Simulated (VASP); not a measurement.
Input:

```
CELL_PARAMETERS angstrom
      1.60046    -2.77208     0.00000
      1.60046     2.77208     0.00000
      0.00000     0.00000     5.05871
ATOMIC_POSITIONS crystal
  Hf 0.33333 0.66667 0.25000
  Hf 0.66667 0.33333 0.75000
```

Computed with PBE GGA, VASP's PBE PAW potentials (set 64) (plane waves; VASP). Settings: 480 eV cut-off, 18×18×10 Γ-centred mesh, first-order Methfessel-Paxton smearing of 0.10 eV, potentials Hf_pv.

Each row applies one change to this cell, which was relaxed at other settings and keeps the small stress of the first row; at a fixed cut-off the stress holds a Pulay part, so it need not integrate to ΔE exactly. Stress is in GPa, positive when the cell is compressed.

```csv
change,ΔE (meV/atom),σxx,σyy,σzz,"largest shear component, with its sign (GPa)",largest force (eV/Å)
none,0.0,0.00,0.00,-0.08,0.00,0.000
isotropic strain of +0.5 %,1.7,-1.56,-1.56,-1.72,0.00,0.000
isotropic strain of -0.5 %,1.7,1.64,1.64,1.66,0.00,0.000
isotropic strain of +1.0 %,…,…,…,…,…,…
isotropic strain of -1.0 %,7.0,3.37,3.37,3.52,0.00,0.000
isotropic strain of +1.5 %,14.8,-4.43,-4.43,-4.68,0.00,0.000
isotropic strain of -1.5 %,16.0,5.19,5.19,5.49,0.00,0.000
isotropic strain of +2.0 %,26.0,-5.74,-5.74,-6.03,0.00,0.000
isotropic strain of -2.0 %,28.8,7.13,7.13,7.57,0.00,0.000
isotropic strain of +2.5 %,40.1,-6.99,-6.99,-7.29,0.00,0.000
isotropic strain of -2.5 %,45.6,9.19,9.19,9.76,0.00,0.000
isotropic strain of +3.0 %,57.0,-8.17,-8.17,-8.49,0.00,0.000
isotropic strain of -3.0 %,…,…,…,…,…,…
```

Some entries are withheld; supply them.

- isotropic strain of -3.0 %, ΔE (meV/atom): 66.6
- isotropic strain of -3.0 %, σxx: 11.37
- isotropic strain of -3.0 %, σyy: 11.37
- isotropic strain of -3.0 %, σzz: 12.05
- isotropic strain of -3.0 %, largest shear component, with its sign (GPa): 0.00
- isotropic strain of -3.0 %, largest force (eV/Å): 0.000
- isotropic strain of +1.0 %, ΔE (meV/atom): 6.6
- isotropic strain of +1.0 %, σxx: -3.03
- isotropic strain of +1.0 %, σyy: -3.03
- isotropic strain of +1.0 %, σzz: -3.25
- isotropic strain of +1.0 %, largest shear component, with its sign (GPa): 0.00
- isotropic strain of +1.0 %, largest force (eV/Å): 0.000

Failed runs are left out, and for metals the shear rows, which the mesh's noise covers.

The compound is Hf in the hcp structure.
